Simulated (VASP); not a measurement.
These are PBEsol GGA, VASP's PBE PAW potentials (set 64) (plane waves; VASP) values and carry that method's errors.

A VASP calculation is set up with these files.

### POSCAR
```
NbSi
1.0
  3.0053553196   0.0000000000   0.0000000000
 -1.5026776598   2.6027141138   0.0000000000
  0.0000000000   0.0000000000   8.0349780131
Nb Si
2 2
Direct
  0.0000000000   0.0000000000   0.0000000000
  0.0000000000   0.0000000000   0.5000000000
  0.3333330000   0.6666670000   0.2500000000
  0.6666670000   0.3333330000   0.7500000000
```

**INCAR**
```
ALGO = Normal
EDIFF = 1E-6
EDIFFG = -0.02
ENCUT = 400
GGA = PS
IBRION = 2
ISIF = 3
ISMEAR = 1
LASPH = .True.
LCHARG = .False.
LMAXMIX = 4
LREAL = .False.
LWAVE = .False.
NELM = 100
NSW = 60
PREC = Accurate
SIGMA = 0.1
SYSTEM = NbSi
```

File KPOINTS:
```
Automatic mesh
0
Gamma
11 11 4
0 0 0
```

POTCAR, in this order: Nb_sv Si (PBE.64 set). Program: vasp_std.

Problem. Predict the energy per atom (σ→0) and the band gap (on the k-mesh).

Solution. 
The energy per atom (σ→0) comes out as -8.759 eV/atom and the band gap (on the k-mesh) comes out as none (metal, semimetal or under 0.01 eV). The volume per atom stays close to that of the starting cell, at 15.70 Å^3/atom.

OSZICAR:
```
...
   2 F= -.35036139E+02 E0= -.35035797E+02  d E =-.312601E-05
       N       E                     dE             d eps       ncg     rms          rms(c)
DAV:   1    -0.350364328954E+02   -0.29442E-03   -0.81376E-03  2644   0.998E-01    0.112E-01
DAV:   2    -0.350362012184E+02    0.23168E-03   -0.12168E-03  2954   0.301E-01    0.376E-02
DAV:   3    -0.350361758310E+02    0.25387E-04   -0.76788E-05  2986   0.651E-02    0.157E-02
DAV:   4    -0.350361733084E+02    0.25226E-05   -0.44530E-05  3626   0.361E-02    0.104E-02
DAV:   5    -0.350361739902E+02   -0.68181E-06   -0.17053E-06  1714   0.102E-02
   3 F= -.35036174E+02 E0= -.35035836E+02  d E =-.382894E-04
```

The structure was generated: NbSi was put into the NiAs type type (P6_3/mmc), which need not be its known phase. This run relaxes it. Symmetry was kept, so distortions that lower it aren't found. The start is the result of an earlier pass.
